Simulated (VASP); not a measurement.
# BiCl (Cmcm) in VASP: single point with LDA

Aim: the single point of BiCl with LDA.

Program: VASP 6.6.1. These are calculated values, not measurements. Logs are shortened: lines on timing, memory, paths and dates and some standing lists are left out, and cuts for length are marked.

## 1. The cell of the first run

It takes space group Cmcm (No. 63, orthorhombic). Conventional cell: a = 4.919 Å, b = 12.687 Å, c = 3.431 Å, α = 90.00°, β = 90.00°, γ = 90.00°. Bi (site symmetry m2m) has 7 Cl at 3.02 to 3.85 Å and 4 Bi at 3.10 to 3.43 Å within 4.0 Å. Within 4.0 Å of Cl (site symmetry m2m) lie 7 Bi at 3.02 to 3.85 Å and 4 Cl at 3.43 to 3.75 Å.

## 2. Single point, LDA

Input file INCAR:

```
SYSTEM = BiCl
PREC = Accurate
ENCUT = 520
EDIFF = 1E-6
ISMEAR = 0
SIGMA = 0.1
LREAL = .FALSE.
LASPH = .TRUE.
NELM = 60
ALGO = Normal
ISIF = 2
LWAVE = .FALSE.
LCHARG = .FALSE.
NBANDS = 30
```

Input file KPOINTS:

```
regular mesh
0
G
  10 10 12
  0 0 0
```

Input file POSCAR:

```
BiCl
1.0
    2.4594998234     -6.3433250965      0.0000000000
    2.4594998234      6.3433250965      0.0000000000
    0.0000000000      0.0000000000      3.4311153793
Bi Cl
2 2
Direct
    0.3980714651      0.6019285349      0.7500000000
    0.6019285349      0.3980714651      0.2500000000
    0.8685439743      0.1314560257      0.2500000000
    0.1314560257      0.8685439743      0.7500000000
```

Potentials or basis: VASP PAW LDA potentials, release 64 (Bi_d, Cl).

Run with:

```console
> cat potpaw_LDA.64/Bi_d/POTCAR potpaw_LDA.64/Cl/POTCAR > POTCAR
> mpirun -np 1 vasp_std > vasp.out
```

OUTCAR:

```text
SYSTEM = BiCl
   PREC = Accurate
   ENCUT = 520
   EDIFF = 1E-6
   ISMEAR = 0
   LREAL = .FALSE.
   LASPH = .TRUE.
   NELM = 60
   ISIF = 2

 ion  position               nearest neighbor table
   1  0.398  0.602  0.750-   3 3.02   3 3.02   3 3.02   3 3.02   2 3.10   2 3.10
   2  0.602  0.398  0.250-   4 3.02   4 3.02   4 3.02   4 3.02   1 3.10   1 3.10
   3  0.869  0.131  0.250-   1 3.02   1 3.02   1 3.02   1 3.02
   4  0.131  0.869  0.750-   2 3.02   2 3.02   2 3.02   2 3.02

  LATTYP: Found a base centered orthorhombic cell.
 ALAT       =     4.9189996468
 B/A-ratio  =     2.5791118325
 C/A-ratio  =     0.6975229977

  Lattice vectors:

 A1 = (   2.4594998234,  -6.3433250965,   0.0000000000)
 A2 = (   2.4594998234,   6.3433250965,   0.0000000000)
 A3 = (   0.0000000000,   0.0000000000,   3.4311153793)

Analysis of symmetry for initial positions (statically):
=====================================================================
 Subroutine PRICEL returns:
 Original cell was already a primitive cell.

 Routine SETGRP: Setting up the symmetry group for a
 base centered orthorhombic supercell.

 Subroutine GETGRP returns: Found  8 space group operations
 (whereof  4 operations were pure point group operations)
 out of a pool of  8 trial point group operations.

The static configuration has the point symmetry C_2h.
 The point group associated with its full space group is D_2h.

Analysis of symmetry for dynamics (positions and initial velocities):
=====================================================================
 Subroutine PRICEL returns:
 Original cell was already a primitive cell.

 Routine SETGRP: Setting up the symmetry group for a
 base centered orthorhombic supercell.

 Subroutine GETGRP returns: Found  8 space group operations
 (whereof  4 operations were pure point group operations)
 out of a pool of  8 trial point group operations.

The dynamic configuration has the point symmetry C_2h.
 The point group associated with its full space group is D_2h.

 Subroutine INISYM returns: Found  8 space group operations
 (whereof  4 operations are pure point group operations),
 and found     1 'primitive' translations

----------------------------------------------------------------------------------------

                                     Primitive cell

  volume of cell :     107.0605

  direct lattice vectors                    reciprocal lattice vectors
     2.459499823 -6.343325097  0.000000000     0.203293367 -0.078823014  0.000000000
     2.459499823  6.343325097  0.000000000     0.203293367  0.078823014  0.000000000
     0.000000000  0.000000000  3.431115379     0.000000000  0.000000000  0.291450415

  length of vectors
     6.803448586  6.803448586  3.431115379     0.218039585  0.218039585  0.291450415

  position of ions in fractional coordinates (direct lattice)
     0.398071465  0.601928535  0.750000000
     0.601928535  0.398071465  0.250000000
     0.868543974  0.131456026  0.250000000
     0.131456026  0.868543974  0.750000000

  ion indices of the primitive-cell ions
   primitive index   ion index
                 1           1
                 2           2
                 3           3
                 4           4

----------------------------------------------------------------------------------------

 KPOINTS: regular mesh

Automatic generation of k-mesh.
 Grid dimensions read from file:
 generate k-points for:   10   10   12

 Generating k-lattice:

  Cartesian coordinates                     Fractional coordinates (reciprocal lattice)
     0.020329337 -0.007882301  0.000000000     0.100000000  0.000000000  0.000000000
     0.020329337  0.007882301  0.000000000     0.000000000  0.100000000  0.000000000
     0.000000000  0.000000000  0.024287535     0.000000000  0.000000000  0.083333333

  Length of vectors
     0.021803958  0.021803958  0.024287535

  Shift w.r.t. Gamma in fractional coordinates (k-lattice)
     0.000000000  0.000000000  0.000000000

 Subroutine IBZKPT returns following result:
 ===========================================

 Found    217 irreducible k-points:

 Following reciprocal coordinates:
            Coordinates               Weight
  0.000000  0.000000  0.000000      1.000000
  0.100000 -0.000000  0.000000      4.000000
  0.200000 -0.000000  0.000000      4.000000
  0.300000  0.000000  0.000000      4.000000
  0.400000 -0.000000  0.000000      4.000000
  0.500000  0.000000  0.000000      2.000000
[... 16 lines left out ...]
  0.300000  0.300000  0.000000      2.000000
  0.400000  0.300000  0.000000      4.000000
 [... further k-points ...]
   k-points           NKPTS =    217   k-points in BZ     NKDIM =    217   number of bands    NBANDS=     30
   number of dos      NEDOS =    301   number of ions     NIONS =      4
   total plane-waves  NPLWV =  81648
   dimension x,y,z NGX =    54 NGY =   54 NGZ =   28
   dimension x,y,z NGXF=   108 NGYF=  108 NGZF=   56
   ions per type =               2   2
   NGX,Y,Z   is equivalent  to a cutoff of  13.20, 13.20, 13.57 a.u.
   NGXF,Y,Z  is equivalent  to a cutoff of  26.39, 26.39, 27.13 a.u.
 SYSTEM =  BiCl
   PREC   = accura    normal or accurate (medium, high low for compatibility)
   ISTART =      0    job   : 0-new  1-cont  2-samecut
   ICHARG =      2    charge: 1-file 2-atom 10-const
   ISPIN  =      1    spin polarized calculation?
   LNONCOLLINEAR =      F non collinear calculations
   LSORBIT =      F    spin-orbit coupling
   LASPH  =      T    aspherical Exc in radial PAW
   ENCUT  =  520.0 eV  38.22 Ry    6.18 a.u.  12.65 12.65  6.38*2*pi/ulx,y,z
   NELM   =     60;   NELMIN=  2; NELMDL= -5     # of ELM steps
   EDIFF  = 0.1E-05   stopping-criterion for ELM
   LREAL  =      F    real-space projection
   EDIFFG = 0.1E-04   stopping-criterion for IOM
   NSW    =      0    number of steps for IOM
   IBRION =     -1    ionic relax: 0-MD 1-quasi-New 2-CG
   NFREE  =      0    steps in history (QN), initial steepest desc. (CG)
   ISIF   =      2    stress and relaxation
   ISYM   =      2    0-nonsym 1-usesym 2-fastsym
   POTIM  = 0.5000    time-step for ionic-motion
   TEBEG  =    0.0;   TEEND  =   0.0 temperature during run
   PSTRESS=    0.0 pullay stress
   NELECT =      44.0000    total number of electrons
   NUPDOWN=      -1.0000    fix difference up-down
   EMIN   =  10.00;   EMAX   =-10.00  energy-range for DOS
   EFERMI =   0.00;   METHOD = LEGACY
   ISMEAR =     0;   SIGMA  =   0.10  broadening in eV -4-tet -1-fermi 0-gaus
   EFERMI_NEDOS =   21; number of points for ismear=-14 and -15
   IALGO  =     38    algorithm
   IMIX   =      4    mixing-type and parameters
     AMIX     =   0.40;   BMIX     =  1.00
     AMIX_MAG =   1.60;   BMIX_MAG =  1.00
  volume/ion in A,a.u.               =      26.77       180.62
  Fermi-wavevector in a.u.,A,eV,Ry     =   1.217165  2.300108 20.156895  1.481490
  Thomas-Fermi vector in A             =   2.352494
   LORBIT       =      0    0 simple, 1 ext, 2 COOP (PROOUT), +10 PAW based schemes
   GGA     = CA    functional components
   LHFCALC =     F    Hartree Fock is set to
   AEXX    =    0.0000 exact exchange contribution
   IVDW    =     0    specifies the selected vdW correction
   LEPSILON=     F    determine dielectric tensor
   LRPA    =     F    only Hartree local field effects (RPA)
 non-spin polarized calculation
 Gauss-broadening in eV      SIGMA  =   0.10
  energy-cutoff  :      520.00
  volume of cell :      107.06
 maximum number of plane-waves:      2907
 NGX is ok and might be reduce to    54
   NGX = 25   NGY = 25   NGZ = 13

 number of electron      43.9999993 magnetization

 Free energy of the ion-electron system (eV)
  ---------------------------------------------------
  ext. energy  EPLUGINS =         0.00000000
  ---------------------------------------------------
  free energy    TOTEN  =       -15.22726267 eV

  energy without entropy =      -15.21577872  energy(sigma->0) =      -15.22152069

 E-fermi :   6.0127     XC(G=0): -10.0237

 val. band max:        5.9996636748   @ k =  -0.1000   0.1000   0.1667
 cond. band min:       6.0288816124   @ k =  -0.3000   0.2000   0.4167
 fundamental gap:      0.0292179376
 Fermi energy:         6.0127308097

 k-point     1 :       0.0000    0.0000    0.0000
  band No.  band energies     occupation
      1     -17.4481      2.00000
      2     -17.4118      2.00000
      3     -17.3499      2.00000
      4     -17.3266      2.00000
      5     -17.3194      2.00000
      6     -17.2852      2.00000
[... 22 lines left out ...]
     29      12.5991      0.00000
     30      13.3083      0.00000

 k-point     2 :       0.1000   -0.0000    0.0000
  band No.  band energies     occupation
      1     -17.4475      2.00000
      2     -17.4116      2.00000
      3     -17.3502      2.00000
      4     -17.3265      2.00000
      5     -17.3195      2.00000
      6     -17.2853      2.00000
[... 22 lines left out ...]
     29      12.6445      0.00000
     30      13.3659      0.00000

 k-point     3 :       0.2000   -0.0000    0.0000
  band No.  band energies     occupation
      1     -17.4461      2.00000
      2     -17.4112      2.00000
      3     -17.3510      2.00000
      4     -17.3264      2.00000
      5     -17.3200      2.00000
      6     -17.2856      2.00000
[... 22 lines left out ...]
     29      12.5690      0.00000
     30      13.7610      0.00000

 k-point     4 :       0.3000    0.0000    0.0000
  band No.  band energies     occupation
      1     -17.4443      2.00000
      2     -17.4107      2.00000
      3     -17.3520      2.00000
      4     -17.3262      2.00000
      5     -17.3205      2.00000
      6     -17.2860      2.00000
[... 22 lines left out ...]
     29      12.5873      0.00000
     30      13.8485      0.00000

 k-point     5 :       0.4000   -0.0000    0.0000
  band No.  band energies     occupation
      1     -17.4429      2.00000
      2     -17.4103      2.00000
      3     -17.3527      2.00000
      4     -17.3261      2.00000
      5     -17.3209      2.00000
      6     -17.2863      2.00000
[... 22 lines left out ...]
     29      12.9207      0.00000
     30      13.5832      0.00000
[... 526 lines left out ...]
     29      11.9945      0.00000
     30      14.0972      0.00000

 k-point    22 :      -0.2000    0.2000    0.0000
  band No.  band energies     occupation
      1     -17.4488      2.00000
      2     -17.4118      2.00000
      3     -17.3511      2.00000
      4     -17.3262      2.00000
      5     -17.3195      2.00000
      6     -17.2851      2.00000
[... 22 lines left out ...]
     29      11.9307      0.00000
     30      13.7335      0.00000

 k-point    23 :       0.3000    0.3000    0.0000
  band No.  band energies     occupation
      1     -17.4434      2.00000
      2     -17.4103      2.00000
      3     -17.3534      2.00000
      4     -17.3259      2.00000
      5     -17.3210      2.00000
      6     -17.2862      2.00000
[... 22 lines left out ...]
     29      12.8365      0.00000
     30      13.5990      0.00000

 k-point    24 :       0.4000    0.3000    0.0000
  band No.  band energies     occupation
      1     -17.4453      2.00000
      2     -17.4107      2.00000
      3     -17.3535      2.00000
      4     -17.3257      2.00000
      5     -17.3207      2.00000
      6     -17.2858      2.00000
[... 22 lines left out ...]
     29      12.4988      0.00000
     30      14.2875      0.00000

 [... further k-points ...]

------------------------ aborting loop because EDIFF is reached ----------------------------------------

  FORCE on cell =-STRESS in cart. coord.  units (eV):
  Direction    XX          YY          ZZ          XY          YZ          ZX
  --------------------------------------------------------------------------------------
  -------------------------------------------------------------------------------------
  Total        0.0679638      0.0521495      0.0374090      0.0000000     -0.0000000      0.0000000
  in kB        1.0170888      0.7804261      0.5598317      0.0000000     -0.0000000      0.0000000
  external PRESSURE =       0.7857822 kB  Pullay stress =       0.0000000 kB

 VOLUME and BASIS-vectors are now :
 -----------------------------------------------------------------------------
  energy-cutoff  :      520.00
  volume of cell :      107.06
      direct lattice vectors                 reciprocal lattice vectors
     2.459499823 -6.343325097  0.000000000     0.203293367 -0.078823014  0.000000000
     2.459499823  6.343325097  0.000000000     0.203293367  0.078823014  0.000000000
     0.000000000  0.000000000  3.431115379     0.000000000  0.000000000  0.291450415

 POSITION                                       TOTAL-FORCE (eV/Angst)
 -----------------------------------------------------------------------------------
      2.45950      1.29313      2.57334         0.000000      0.022011      0.000000
      2.45950     -1.29313      0.85778         0.000000     -0.022011     -0.000000
      2.45950     -4.67559      0.85778         0.000000     -0.002409      0.000000
      2.45950      4.67559      2.57334         0.000000      0.002409      0.000000
 -----------------------------------------------------------------------------------
    total drift:                               -0.000000     -0.000000      0.000000

  FREE ENERGIE OF THE ION-ELECTRON SYSTEM (eV)
  ---------------------------------------------------
  free  energy   TOTEN  =       -15.2272626672 eV

  energy  without entropy=      -15.2157787227  energy(sigma->0) =      -15.22152069
```

Run time: 6.3 min. Hardware: 1 thread of Intel Xeon 6975P-C (Granite Rapids), shared host; peak memory 0.63 GiB.

What came out:

| Property | Result |
| --- | --- |
| Free energy | -15.2273 eV |
| Pressure | 0.1 GPa |
| Largest force | 0.022 eV/Å |
| Band gap on the k mesh | zero (bands 22 and 23 overlap by 2.06 eV) |

Forces in eV/Å, atoms in the order of the input:
```
Bi   0.000  0.022  0.000
Bi   0.000 -0.022  0.000
Cl   0.000 -0.002  0.000
Cl   0.000  0.002  0.000
```

Caveat: spin-orbit coupling is left out, which moves the levels of the heavy elements.

The gap in the log of VASP goes by the Fermi energy; the results here count the filled bands.